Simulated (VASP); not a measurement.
VASP runs on Al$_{2}$CaGe$_{2}$ (space group P-3m1) share one base input (PBEsol GGA, plane waves, VASP's PBE PAW potentials (set 64)) and change the settings named in each case.

### KPOINTS
```
Automatic mesh
0
Gamma
9 9 5
0 0 0
```

INCAR:
```
SYSTEM  =  Ca(AlGe)2
PREC  =  Accurate; ENCUT  =  300; LREAL  =  .False.
LASPH  =  .True.
EDIFF  =  1E-6; NELM  =  100; ALGO  =  Normal
LMAXMIX  =  4
ISMEAR  =  0; SIGMA  =  0.1
GGA  =  PS
ISIF  =  2
LWAVE  =  .False.; LCHARG  =  .False.
```

### POSCAR
```
Ca(AlGe)2
14.307420
  0.2914340950   0.0000000000   0.0000000000
 -0.1457170475   0.2523893197   0.0000000000
  0.0000000000   0.0000000000   0.5000000000
Ca Al Ge
1 2 2
Direct
  0.0000000000   0.0000000000   0.0000000000
  0.6666670000   0.3333330000   0.3722100000
  0.3333330000   0.6666670000   0.6277900000
  0.3333330000   0.6666670000   0.2620400000
  0.6666670000   0.3333330000   0.7379600000
```

POTCAR, in this order: Ca_sv Al Ge_d (PBE.64 set). Program: vasp_std.

### Question
The input is changed, and against the base run the pressure decreases by 2.04 GPa; the largest force falls by 0.053 eV/Å. Name the change that produced these shifts.
A. GGA removed, POTCAR Ca_sv Al Ge_d (LDA.64 set)
B. KPOINTS 1×1×1 Γ-centred mesh
C. GGA_COMPAT = .FALSE., LNONCOLLINEAR = .TRUE., LSORBIT = .TRUE., MAGMOM = 0.0 0.0 0.0 0.0 0.0 0.0 0.0 0.0 0.0 0.0 0.0 0.0 0.0 0.0 0.0, program vasp_ncl

### Answer
A, GGA removed, POTCAR Ca_sv Al Ge_d (LDA.64 set)

At this cut-off the stress carries a Pulay error, which pulls relaxed volumes low.

The structure comes from a computed database's Al2CaGe2 entry (P-3m1); how it stands against other phases isn't given here. The cell was not relaxed at this level.
